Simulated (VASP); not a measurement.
Data:

Space group Fm-3m (No. 225); a = b = c = 6.5637 Å, α = β = γ = 90.00°

| atom | site | symmetry | x | y | z |
|---|---|---|---|---|---|
| Te | 4b | m-3m | 0.5000 | 0.5000 | 0.5000 |
| Pb | 4a | m-3m | 0.0000 | 0.0000 | 0.0000 |
(The calculation used a cell of 2 atoms; values per cell refer to that cell.)

Calculation: PBE GGA, VASP's PBE PAW potentials (set 64) (plane waves; VASP). Numerical set-up: 480 eV cut-off, 6×6×6 Γ-centred mesh, Gaussian smearing of 0.050 eV, potentials Te Pb_d. Spin–orbit coupling is left out; it strongly lowers the conduction band edge of PbTe, so the gaps here hold only without it.

Each relaxation starts from this cell; other phases were not tried.

Task: The cell is relaxed at 2 GPa. What happens?

Result: The volume per atom goes from 35.35 to 33.80 Å³ (-4.4 %), and the cell becomes a = b = c = 6.467 Å, α = β = γ = 90.00°, space group Fm-3m. The gap on the mesh goes from 0.83 to 0.74 eV.

Task: The cell is relaxed at 30 GPa. What happens?

Result: The volume per atom goes from 35.35 to 24.92 Å³ (-29.5 %), and the cell becomes a = b = c = 5.841 Å, α = β = γ = 90.00°, space group Fm-3m. The gap on the mesh goes from 0.83 to 0.21 eV.

Failed runs are left out, and for metals the shear rows, which the mesh's noise covers.

The compound is PbTe in the rock salt structure.
